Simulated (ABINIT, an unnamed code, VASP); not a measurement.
**SrO (Fm-3m, 2 atoms in the cell) computed with different codes at matched settings**

Self-consistent single point.

```
SrO
1.0
    0.00000     2.58000     2.58000
    2.58000     0.00000     2.58000
    2.58000     2.58000     0.00000
Sr O
1 1
Direct
  0.00000   0.00000   0.00000
  0.50000   0.50000   0.50000
```

All programs got the same cell, k-point mesh and kind of occupations (in the unnamed code's words: kpoints.mp_grid.grid = 8 8 8; scf.occupations.method = fermi_dirac; scf.occupations.width = 0.05 eV); potentials, basis and cutoffs are each program's usual ones.

```csv
code,model,pressure (GPa),gap on the mesh (eV),cutoff
ABINIT,"PBE, norm-conserving pseudopotentials (PseudoDojo nc-sr-05 PBE standard)",1.58,3.327,84 Ry
VASP,"PBE, VASP's PBE PAW potentials (set 64)",–,3.278,400 eV
unnamed code,"PBE, default PAW files",1.43,3.318,default
```

A dash marks a value that a program does not give, or that is left out as unsure.

Gaps are read on the mesh.

The spread over the programs that give each value: pressure within 0.15 GPa; gap on the mesh within 0.049 eV.

The starting cell has typed, rounded lattice constants, without a prior relaxation at this level.

Task: Why do the programs differ, and what cannot be compared?

Result: Differences of this kind can come from the potentials, where these differ, and from what each basis and cutoff leave unconverged. The zero of total energies and Fermi levels follows the potentials and each program's conventions, so they are not compared here. The unnamed code's pressure is given at a fixed set of plane waves, as the other plane-wave codes print theirs; with its correction for the finite basis it is 1.79 GPa (the shift of 0.36 GPa shows how far the cutoff is from converged).

VASP's run is marked for a possible Pulay error in its stress at this cutoff; no cutoff test was made.

Left out of this page: Quantum ESPRESSO, GPAW, CP2K, Elk, FLEUR and SIESTA (not drawn, or without a comparable value).

The unnamed code is a quantum-chemistry and plane-wave program.

Keys are those of the unnamed code.
